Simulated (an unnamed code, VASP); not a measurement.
# AlGaAs2 (GaAs/AlAs (001) superlattice, 4 and 4 atomic planes, on GaAs): VASP beside the unnamed code, part 2 of 2

Aim: how closely do two programs agree when they are given the same cell, functional and k mesh? Of the first pair: The structure shown is the start of the unnamed-code relaxation below; VASP solves that cell, so the two are compared at the walk's first step.

VASP 6.6.1 and the unnamed code.

So far. Step 3 (VASP: single point, PBE, start cell, pair 1): The run ends at a pressure of -0.02 GPa, with forces up to 0.64 eV/Å.

## (6) VASP: single point, PBE, cell relaxed in part, pair 2

Level of this step: PBE; plane waves and PAW (Ga_d, As, Al) (VASP).

The same cell, functional, mesh and smearing now go to VASP, with its own data sets.

File INCAR:

```
SYSTEM = AlGaAs2
PREC = Accurate
ENCUT = 500
EDIFF = 1E-06
NELM = 120
ISMEAR = -1
SIGMA = 0.025
LREAL = Auto
ALGO = Normal
GGA = PE
NBANDS = 128
LORBIT = 11
LWAVE = .FALSE.
LCHARG = .FALSE.
ISIF = 2
LASPH = .TRUE.
GGA_COMPAT = .FALSE.
EFERMI = MIDGAP
KPAR = 4
```

File POSCAR:

```
AlGaAs2
1.0
    8.1175900000      0.0000000000      0.0000000000
    0.0000000000      8.1175900000      0.0000000000
    0.0000000000      0.0000000000     11.3879870000
Ga As Al
8 16 8
Direct
    0.0001300000      0.0002900000      0.0003300000
    0.2501900000      0.2503000000      0.2507900000
    0.2500300000      0.7503100000      0.2507300000
    0.5001600000      0.0003800000      0.0002100000
    0.5001400000      0.5003300000      0.0003600000
    0.7500500000      0.7503100000      0.2507300000
    0.7502700000      0.2503400000      0.2507700000
    0.0001800000      0.5003100000      0.0001500000
    0.2501800000      0.0003400000      0.1255100000
    0.5002400000      0.2502500000      0.3766500000
    0.5000500000      0.7502400000      0.3766300000
    0.7501100000      0.0003400000      0.1255300000
    0.2502100000      0.0002900000      0.6255200000
    0.5000900000      0.2504000000      0.8743400000
    0.5001900000      0.7503000000      0.8743900000
    0.7501100000      0.0003100000      0.6254900000
    0.7502400000      0.5003000000      0.1254900000
    0.0000600000      0.7503000000      0.3766400000
    0.0002300000      0.2502400000      0.3767300000
    0.2500800000      0.5002900000      0.1255100000
    0.7501700000      0.5003300000      0.6254600000
    0.0001600000      0.7503600000      0.8743100000
    0.0000700000      0.2502300000      0.8743300000
    0.2501900000      0.5003200000      0.6254800000
    0.0001700000      0.0002100000      0.5008200000
    0.2500900000      0.2503200000      0.7502400000
    0.2502100000      0.7503000000      0.7502600000
    0.5001600000      0.0002300000      0.5007300000
    0.5001800000      0.5002500000      0.5007300000
    0.7501300000      0.7503000000      0.7502300000
    0.7500800000      0.2503400000      0.7502300000
    0.0001900000      0.5003100000      0.5007400000
```

File KPOINTS:

```
Automatic mesh
0
Gamma
2 2 1
0 0 0
```

PAW data sets: Ga_d, As and Al (PBE family, release 64).

On the command line:

```bash
$ mpirun -np 4 vasp_std
```

Output:

```text
[... set-up lines as in an earlier step ...]
 entering main loop
       N       E                     dE             d eps       ncg     rms          rms(c)
DAV:   1     0.197558776186E+04    0.19756E+04   -0.77842E+04  1048   0.178E+03
DAV:   2     0.262175141630E+03   -0.17134E+04   -0.16495E+04  1160   0.488E+02
DAV:   3    -0.104625661292E+03   -0.36680E+03   -0.34169E+03  1280   0.177E+02
DAV:   4    -0.141369715607E+03   -0.36744E+02   -0.35990E+02  1296   0.536E+01
[...]
DAV:  14    -0.140375023623E+03   -0.14333E-04   -0.11821E-04  1224   0.749E-02    0.409E-03
DAV:  15    -0.140375028780E+03   -0.51568E-05   -0.46083E-05  1296   0.309E-02    0.300E-03
DAV:  16    -0.140375029092E+03   -0.31181E-06   -0.26252E-06   744   0.137E-02
   1 F= -.14037503E+03 E0= -.14037503E+03  d E =-.649374E-08
```

Parts of OUTCAR (step 6):

```text
  Total        3.8072313      3.8018034      0.8565660      0.0013721     -0.0045807     -0.0042741
  in kB        8.1286544      8.1170655      1.8288169      0.0029295     -0.0097800     -0.0091254
  external PRESSURE =       6.0248456 kB  Pullay stress =       0.0000000 kB

 POSITION                                       TOTAL-FORCE (eV/Angst)
 -----------------------------------------------------------------------------------
      0.00106      0.00235      0.00376         0.000015     -0.001830     -0.002791
      2.03094      2.03183      2.85599        -0.000585     -0.001025     -0.003105
      2.02964      6.09071      2.85531         0.001564     -0.000979     -0.002987
      4.06009      0.00308      0.00239        -0.001043     -0.002289      0.001454
      4.05993      4.06147      0.00410         0.000546     -0.002506     -0.003992
      6.08860      6.09071      2.85531         0.000525     -0.001907     -0.002390
      6.09038      2.03216      2.85577        -0.001134     -0.002104     -0.001947
      0.00146      4.06131      0.00171        -0.001721     -0.001599      0.001479
      2.03086      0.00276      1.42931         0.000593      0.001700      0.002486
      4.06074      2.03143      4.28929         0.000158      0.001501      0.004388
      4.05920      6.09014      4.28906         0.001148      0.001864      0.004948
      6.08909      0.00276      1.42953         0.000579      0.001927      0.001803
      2.03110      0.00235      7.12341        -0.000251      0.002159      0.002341
      4.05953      2.03264      9.95697         0.000434      0.001728     -0.004049
[...]
-----------------------------------------------------------------------------------
    total drift:                               -0.003030      0.011064     -0.010363

  FREE ENERGIE OF THE ION-ELECTRON SYSTEM (eV)
  ---------------------------------------------------
  free  energy   TOTEN  =      -140.3750290919 eV

  energy  without entropy=     -140.3750290855  energy(sigma->0) =     -140.37502909

[... 1 part as in an earlier step ...]

[... 2 further parts left out ...]
[key lines of the parts left out:]
E-fermi :   4.0965
```

The run ends at a pressure of 0.60 GPa, with forces up to 0.0062 eV/Å.

## (7) Comparison

What differs besides the data sets and the points named for the pairs above, as far as they apply: the data sets hold 368 valence electrons in the unnamed code (on its default PAW (the set named soft_2) files) and 208 in VASP; the cutoff is 420 eV in the unnamed code and 500 eV in VASP (PREC = Accurate, projectors in real space); the unnamed code's pressure holds a Pulay correction, VASP's none. Total energies have different zeros and are not compared.

Compared:

```
              quantity  unnamed  VASP  difference
        pressure (GPa)    0.42   0.60       -0.18
gap on the k mesh (eV)   0.922  0.925      -0.003
```

The largest component of a force difference here is 8 meV/Å. A gap on the mesh is an upper bound, since the band edges may lie between its points.

## (8) Results

```json
{
  "r.m.s. force difference (single point, PBE, start cell, pair 1)": "2.8 meV/Å",
  "difference in gap on the k mesh (single point, PBE, cell relaxed in part, pair 2)": "-0.0028 eV"
}
```

**Reading.** The r.m.s. force difference is 2.8 meV/Å (single point, PBE, start cell, pair 1), within the 12 meV/Å picked in this series as the mark of a large difference. The data sets hold unlike numbers of valence electrons (368 in the unnamed code and 208 in VASP), so part of the differences may come from the potentials. How closely two codes agree says nothing of how well the functional describes the real material.

[Lines on the potential files, build, host, timing and source positions are cut from VASP's logs without a mark.]

[Logs are printed without paths, hosts, clocks, repeated set-up lines and the standing remarks that a program may print on its own settings, such as how far it seeks lower states.]

[Hosts, paths, dates, database ids (printed as entryN), source tags and the programs' standing remarks are cut or masked in the printed files.]

[VASP runs that did not converge can be left out without a line of their own.]
